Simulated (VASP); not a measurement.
Given:

```xyz
2
Lattice="0.0000 2.0954 2.0954 2.0954 0.0000 2.0954 2.0954 2.0954 0.0000" Properties=species:S:1:pos:R:3 pbc="T T T"
Cr     0.0210     0.0287     0.0116
N      2.0745     2.0667     2.0838
```

The numbers are results of PBEsol GGA, VASP's PBE PAW potentials (set 64) (plane waves; VASP), not measurements. Run with 400 eV cut-off, 8×8×8 Γ-centred mesh, Fermi-Dirac smearing of 0.10 eV, potentials Cr_pv N.

At this cut-off the stress carries a Pulay error, which pulls relaxed volumes low. The run has a spin-polarised start. It ends with 2.45 μB per cell. Other spin orders were not tried in this run.

Give the force on each atom (eV/Å).

```
atom      Fx      Fy      Fz
----  ------  ------  ------
Cr1   -0.030  -0.048  -0.014
N2     0.030   0.048   0.014
```

Give the stress tensor in GPa (positive for a compressed cell).

```
-22.09    0.21    0.09
  0.21  -21.51    0.12
  0.09    0.12  -22.54
```
The pressure is its mean diagonal, -22.05 GPa.

The structure comes from a computed database's CrN entry; how it stands against other phases isn't given here. The cell was not relaxed at this level, atoms are displaced from their ideal sites. The k-mesh is coarse (spacing up to 0.32 per Å, 2π included), so the numbers may not be converged in it.
